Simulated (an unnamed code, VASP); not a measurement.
# Cross-check of Si11P6O37 (amorphous 79SiO2-21P2O5 (mol %)) between VASP and the unnamed code, part 2 of 2

One calculation is typed for both programs; each brings its own data sets. How far apart do they land? Of the first pair: The structure shown is the start of the unnamed-code relaxation below; VASP solves that cell, so the two are compared at the walk's first step.

VASP 6.6.1 and the unnamed code.

So far. Step 3 (VASP: single point, PBE, start cell, pair 1): The run ends at a pressure of 1.15 GPa, with forces up to 4.7 eV/Å.

### Step 6. VASP: single point, PBE, relaxed cell, pair 2

Level of this step: PBE; plane waves and PAW (Si, P, O) (VASP).

The same cell, functional, mesh and smearing now go to VASP, with its own data sets.

INCAR reads:

```
SYSTEM = Si11P6O37
PREC = Accurate
ENCUT = 600
EDIFF = 1E-06
NELM = 120
ISMEAR = -1
SIGMA = 0.025
LREAL = Auto
ALGO = Normal
GGA = PE
NBANDS = 376
LORBIT = 11
LWAVE = .FALSE.
LCHARG = .FALSE.
ISIF = 2
LASPH = .TRUE.
GGA_COMPAT = .FALSE.
EFERMI = MIDGAP
NCORE = 2
```

POSCAR reads:

```
Si11P6O37
1.0
   11.5289050000     -0.3040890000      0.2679680000
   -0.3040890000     11.6966120000      0.1767340000
    0.2679680000      0.1767340000     11.2997880000
Si P O
22 12 74
Direct
    0.3350600000      0.2255700000      0.3983700000
    0.8364400000      0.8279900000      0.8025600000
    0.2029300000      0.5278600000      0.2432000000
    0.3763800000      0.9662600000      0.4599900000
    0.5813400000      0.4990400000      0.0086200000
    0.2227500000      0.5567900000      0.6391800000
    0.8751500000      0.2268600000      0.2043400000
    0.7486300000      0.8398200000      0.2965200000
    0.0575600000      0.7529600000      0.9106800000
    0.3443800000      0.1456600000      0.8543800000
    0.8197900000      0.6031400000      0.3628200000
    0.5212900000      0.3436000000      0.8104200000
    0.6628000000      0.4670700000      0.5500000000
    0.6726900000      0.0407700000      0.8399200000
    0.0812700000      0.6465600000      0.4353000000
    0.4796400000      0.0709500000      0.0480600000
    0.4192600000      0.4186000000      0.5628100000
    0.1556700000      0.3378800000      0.8127200000
    0.4345100000      0.9533400000      0.7214200000
    0.0882300000      0.2938700000      0.3679900000
    0.8866300000      0.8598600000      0.0505100000
    0.0632400000      0.4978800000      0.0059600000
    0.1232500000      0.9020300000      0.4189600000
    0.0039600000      0.9792800000      0.6287600000
    0.7282800000      0.0776800000      0.3792100000
    0.7260400000      0.2664600000      0.6904600000
    0.8136700000      0.4626200000      0.1369900000
    0.8955700000      0.1166600000      0.9646300000
    0.2964600000      0.7289000000      0.8188200000
    0.7342500000      0.5928500000      0.7811200000
[... 72 atom lines left out ...]
    0.2470000000      0.6817600000      0.6974600000
    0.8086600000      0.7970300000      0.9544900000
    0.4308500000      0.8807800000      0.3585600000
    0.7882400000      0.1448600000      0.4698800000
    0.0139600000      0.2966400000      0.5026200000
    0.7194200000      0.4735900000      0.0490500000
```

KPOINTS reads:

```
Automatic mesh
0
Gamma
1 1 1
0 0 0
```

PAW data sets: Si, P and O (PBE family, release 64).

Command:

```
$ mpirun -np 8 vasp_gam
```

The log of the run:

```text
[... set-up lines as in an earlier step ...]
 entering main loop
       N       E                     dE             d eps       ncg     rms          rms(c)
DAV:   1     0.597139895430E+04    0.59714E+04   -0.38075E+05   760   0.173E+03
DAV:   2    -0.407366929256E+03   -0.63788E+04   -0.61960E+04   928   0.397E+02
DAV:   3    -0.912793013367E+03   -0.50543E+03   -0.50223E+03   888   0.119E+02
DAV:   4    -0.923620700417E+03   -0.10828E+02   -0.10774E+02   928   0.185E+01
[...]
DAV:  19    -0.812363074352E+03    0.22012E-05   -0.65481E-06   912   0.567E-03    0.125E-02
DAV:  20    -0.812363072376E+03    0.19761E-05   -0.37405E-06   800   0.492E-03    0.464E-03
DAV:  21    -0.812363071906E+03    0.47008E-06   -0.12876E-06   608   0.389E-03
   1 F= -.81236307E+03 E0= -.81236307E+03  d E =0.000000E+00
```

From OUTCAR (step 6):

```text
  Total       -4.8073542     -4.6842792     -4.9357271     -0.1095168      0.3368258     -0.0369288
  in kB       -5.0622873     -4.9326855     -5.1974677     -0.1153245      0.3546876     -0.0388872
  external PRESSURE =      -5.0641468 kB  Pullay stress =       0.0000000 kB

 POSITION                                       TOTAL-FORCE (eV/Angst)
 -----------------------------------------------------------------------------------
      3.90103      2.60692      4.63115         0.019942     -0.026880      0.014995
      9.60652      9.57217      9.43923        -0.031076      0.036711     -0.081042
      2.24421      6.15545      2.89578         0.026813     -0.006863     -0.035574
      4.16868     11.26881      5.46942         0.076136     -0.010201     -0.020014
      6.55277      5.66182      0.34138         0.015609      0.032387      0.009811
      2.57003      6.55779      7.38069        -0.036161     -0.002860      0.008170
     10.07529      2.42348      2.58360         0.042745      0.057422      0.034685
      8.45496      9.64780      3.69965        -0.034359     -0.044456     -0.029641
[...]
5.91716      4.93579     10.61947         0.005156      0.015847      0.018325
     11.71364      1.35548     10.26335        -0.032688      0.000570      0.019960
      4.34609      0.96465     11.20870        -0.007964      0.005008      0.000161
      4.11279      0.62069      8.60340         0.010595     -0.014224     -0.001096
      3.96411      7.52438     10.32324        -0.026561      0.027503     -0.025269
[...]
-----------------------------------------------------------------------------------
    total drift:                                0.030371      0.008127     -0.026834

  FREE ENERGIE OF THE ION-ELECTRON SYSTEM (eV)
  ---------------------------------------------------
  free  energy   TOTEN  =      -812.3630719063 eV

  energy  without entropy=     -812.3630719063  energy(sigma->0) =     -812.36307191

[... 3 further parts left out ...]
[key lines of the parts left out:]
E-fermi :   3.3647
```

The run ends at a pressure of -0.51 GPa, with forces up to 0.16 eV/Å.

### Step 7. Differences

What differs besides the data sets and the points named for the pairs above, as far as they apply: the cutoff is 420 eV in the unnamed code and 600 eV in VASP (PREC = Accurate, projectors in real space). Total energies have different zeros and are not compared.

Compared:

```tsv
quantity	unnamed code	VASP	difference
pressure (GPa)	-0.02	-0.51	+0.49
gap on the k mesh (eV)	3.751	3.731	+0.020
```

Forces on 7 of the 108 atoms, those with the largest forces and the largest differences (eV/Å; atoms numbered as in POSCAR):

```tsv
atom	unnamed code x, y, z	VASP x, y, z
O37	-0.001, -0.002, 0.001	-0.046, 0.150, 0.015
O45	-0.005, -0.010, -0.005	-0.129, 0.002, 0.083
O61	-0.007, -0.005, 0.001	-0.126, -0.011, -0.076
O64	0.000, -0.006, -0.008	-0.108, -0.038, -0.093
O86	-0.003, -0.006, -0.010	-0.119, -0.094, 0.020
O89	-0.008, -0.010, -0.018	-0.030, -0.114, -0.115
O94	-0.010, -0.001, -0.012	-0.077, -0.068, 0.113
```

The forces differ by 47 meV/Å r.m.s., where the r.m.s. force is 0.008 eV/Å in the unnamed code and 0.047 eV/Å in VASP: the atoms lie near their places of rest in the unnamed code, so a percentage would say little (all taken over all components). A gap on the mesh is an upper bound, since the band edges may lie between its points.

### Step 8. Results

- r.m.s. force difference (single point, PBE, start cell, pair 1): 5.0 % of the r.m.s. force
- r.m.s. force difference (single point, PBE, relaxed cell, pair 2): 47 meV/Å

The r.m.s. force difference is 47 meV/Å (single point, PBE, relaxed cell, pair 2), beyond the 12 meV/Å picked in this series as the mark of a large difference. What causes the difference of the single point, PBE, start cell, pair 1 pair stays open here. What causes the difference of the single point, PBE, relaxed cell, pair 2 pair stays open here. How closely two codes agree says nothing of how well the functional describes the real material.

[Lines on the potential files, build, host, timing and source positions are cut from VASP's logs without a mark.]

[Logs are printed without paths, hosts, clocks, repeated set-up lines and the standing remarks that a program may print on its own settings, such as how far it seeks lower states.]

[Hosts, paths, dates, database ids (printed as entryN), source tags and the programs' standing remarks are cut or masked in the printed files.]

[VASP runs that did not converge can be left out without a line of their own.]
